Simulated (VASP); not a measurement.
Data:

```
BaS
1.0
    0.00000     3.22055     3.22055
    3.22055     0.00000     3.22055
    3.22055     3.22055     0.00000
Ba S
1 1
Direct
  0.00000   0.00000   0.00000
  0.50000   0.50000   0.50000
```

All values below come from SCAN meta-GGA, VASP's PBE PAW potentials (set 64) (plane waves; VASP). Settings: 520 eV cut-off, 8×8×8 Γ-centred mesh, tetrahedra with Blöchl corrections, potentials Ba_sv S.

**Question.** The job: BaS (rock salt), 2 atoms, SCAN, static run, 520 eV, 8×8×8 Γ-centred mesh, then bands along six high-symmetry lines with 10 k-points each. Roughly how much core time does it take on a busy server core?

**Answer.** About 2 core-minutes (one run on a shared machine, a rough figure). It had 29 irreducible k-points on the mesh, 12 bands, up to 1826 plane waves and 21 electronic steps.

The compound is BaS in the rock salt structure. It was relaxed first.
